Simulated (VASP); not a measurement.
All values below come from r2SCAN meta-GGA, VASP's PBE PAW potentials (set 64) (plane waves; VASP).

The input files of a VASP run:

### POSCAR
```
PtSe2
1.0
  1.8616004460  -3.2243867972   0.0000000000
  1.8616004460   3.2243867972   0.0000000000
  0.0000000000   0.0000000000   5.7024565102
Pt Se
1 2
Direct
  0.0000000000   0.0000000000   1.0000000000
  0.3333330000   0.6666670000   0.2294478515
  0.6666670000   0.3333330000   0.7705521485
```

### INCAR
```
ALGO = Normal
EDIFF = 1E-8
EDIFFG = -0.001
ENCUT = 400
IBRION = 1
ISIF = 2
ISMEAR = 0
LASPH = .TRUE.
LCHARG = .FALSE.
LMAXMIX = 6
LMIXTAU = .TRUE.
LREAL = .FALSE.
LWAVE = .FALSE.
METAGGA = R2SCAN
NELM = 100
NSW = 30
PREC = Accurate
SIGMA = 0.05
SYSTEM = PtSe2
```

**KPOINTS**
```
Automatic mesh
0
Gamma
6 6 4
0 0 0
```

POTCAR, in this order: Pt Se (PBE.64 set). Program: vasp_std.

Unless said otherwise, spin-orbit coupling is left out, though it shifts the bands of the heavy elements here.

Q: What does the run give for the energy per atom (σ→0), band gap (on the k-mesh)?

A: 
The energy per atom (σ→0) is -27.165 eV/atom and the band gap (on the k-mesh) comes out as 0.71 eV.

OSZICAR:
```
...
DAV:   3    -0.814944763819E+02   -0.29422E-06   -0.13565E-07   734   0.380E-03    0.121E-03
DAV:   4    -0.814944764381E+02   -0.56281E-07   -0.12690E-08   577   0.118E-03    0.579E-04
DAV:   5    -0.814944765382E+02   -0.10007E-06   -0.30550E-09   374   0.477E-04    0.668E-05
DAV:   6    -0.814944765065E+02    0.31732E-07   -0.11599E-09   360   0.316E-04    0.437E-05
DAV:   7    -0.814944765313E+02   -0.24859E-07   -0.86232E-10   360   0.263E-04    0.149E-05
DAV:   8    -0.814944765163E+02    0.15038E-07   -0.19619E-10   360   0.121E-04    0.816E-06
DAV:   9    -0.814944765230E+02   -0.67398E-08   -0.47222E-11   360   0.564E-05
   3 F= -.81494477E+02 E0= -.81494477E+02  d E =-.118665E-05
```

The compound is PtSe2 in the 1T layered structure. This run relaxes the ions in a fixed cell. Symmetry was kept, so distortions that lower it aren't found. The start is the result of an earlier pass. No dispersion correction is used, and the layers sit too far apart (c = 5.70 Å). The gap belongs to this stretched cell: real bulk PtSe2 is a semimetal.
